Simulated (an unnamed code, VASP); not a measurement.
One calculation of RuF2, two programs

File INCAR:

```
SYSTEM = RuF2
PREC = Accurate
ENCUT = 520
EDIFF = 1E-7
ISMEAR = -5
SIGMA = 0.1
LREAL = .FALSE.
LASPH = .TRUE.
NELM = 100
ALGO = Normal
ISIF = 2
LWAVE = .FALSE.
LCHARG = .TRUE.
LELF = .TRUE.
LVHAR = .TRUE.
NBANDS = 37
```

Contents of KPOINTS:

```
regular mesh
0
G
  4 4 6
  0 0 0
```

File POSCAR:

```
RuF2
1.0
    4.7793017100      0.0000000000      0.0000000000
    0.0000000000      4.7793017100      0.0000000000
    0.0000000000      0.0000000000      3.1689365400
Ru F
2 4
Direct
    0.0000000000      0.0000000000      0.0000000000
    0.5000000000      0.5000000000      0.5000000000
    0.3020000000      0.3020000000      0.0000000000
    0.1980000000      0.8020000000      0.5000000000
    0.6980000000      0.6980000000      0.0000000000
    0.8020000000      0.1980000000      0.5000000000
```

Input for the unnamed code:

```yaml
crystal:
  lattice:
    - [4.77930171, 0.0, 0.0]
    - [0.0, 4.77930171, 0.0]
    - [0.0, 0.0, 3.16893654]
  atoms:
    - { symbol: Ru, position: [0.0, 0.0, 0.0] }
    - { symbol: Ru, position: [0.5, 0.5, 0.5] }
    - { symbol: F, position: [0.302, 0.302, 0.0] }
    - { symbol: F, position: [0.198, 0.802, 0.5] }
    - { symbol: F, position: [0.698, 0.698, 0.0] }
    - { symbol: F, position: [0.802, 0.198, 0.5] }
  symmetry: { tolerance: 0.0003 }
kpoints:
  mp_grid: { grid: [4, 4, 6], shift: [0, 0, 0] }
magnetization:
  spin_polarized: false
scf:
  occupations: { method: tetrahedron }
hamiltonian:
  pseudopotentials: { kind: paw }
  xc: lda
basis:
  ecutwfc: 420
output:
  forces: true
  stress: true
  eigenvalues: true
```

The cell was built by a generator and needn't be a form met in nature.

Alike in both runs: task single point; functional LDA; k mesh 4 × 4 × 6; occupations tetrahedron; no spin polarisation.

|  | VASP | unnamed code |
| --- | --- | --- |
| version | VASP 6.6.1 | unnamed code |
| potentials or method | VASP PAW LDA potentials, release 64 (Ru_pv, F) | PAW plane waves |
| plane-wave cutoff (eV) | 520 | 420 |
| valence electrons in the cell | 56 | 60 |

|  | VASP | unnamed code | unnamed code less VASP |
| --- | --- | --- | --- |
| gap on the k mesh at the Fermi level (eV) | none | 0.01 | - |
| pressure (GPa) | -2.9 | -3.4 | -0.49 |
| largest component of the traceless stress (GPa) | 1.14 | 0.96 | -0.186 |
| rms of the force components (eV/Å) | 0.083 | 0.088 | +0.0052 |

Atom by atom the forces differ by 0.005 eV/Å (rms over components). A gap of «none» marks a metal or a gap that the smearing closes. The two sets of potentials don't hold the same shells in valence. The unnamed code warned: «band_table_not_solved_further».

Caveats: tetrahedron occupations give inexact forces and stress in metals.

How long it took:

- unnamed code: 2.7 s of wall time on 1 thread of an Intel Xeon Platinum 8375C (Ice Lake), started by `dft run input.yaml --threads 1 --pin off --max-ram 2560MiB --backend cpu --events-out ev --progress --plain --runs-dir out`.

Each time is that of a single run on a shared host, so it is rough. A run may also have computed things that aren't shown. The unnamed code was a development build. These times show the scale of the cost.
